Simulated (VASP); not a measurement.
Consider the following.

```yaml
crystal:
  lattice:
    - [3.18422, 0.00000, 0.00000]
    - [-1.59211, 2.75761, 0.00000]
    - [0.00000, 0.00000, 12.97828]
  atoms:
    - { symbol: W, position: [0.34908, 0.67900, 0.25083] }
    - { symbol: W, position: [0.65207, 0.31670, 0.74616] }
    - { symbol: S, position: [0.33004, 0.66074, 0.63340] }
    - { symbol: S, position: [0.65775, 0.34619, 0.36867] }
    - { symbol: S, position: [0.67089, 0.32147, 0.12887] }
    - { symbol: S, position: [0.34018, 0.67590, 0.87207] }
```

Calculation: PBE GGA, VASP's PBE PAW potentials (set 64) (plane waves; VASP). Settings: 300 eV cut-off, 8×8×2 Γ-centred mesh shifted by (0.5, 0.5, 0.5), Gaussian smearing of 0.010 eV, potentials W_sv S.

At this cut-off the stress carries a Pulay error, which pulls relaxed volumes low.

Estimate the energy per atom (σ→0), pressure, largest force.

| Property | Result |
|---|---|
| energy per atom (σ→0) | -7.845 eV/atom |
| pressure | 26.4 kbar |
| largest force | 2.993 eV/Å |

Total energies compare only between runs with the same potentials, cut-off and functional.

The structure comes from a computed database's WS2 entry; how it stands against other phases isn't given here. The cell was not relaxed at this level, atoms are displaced from their ideal sites.
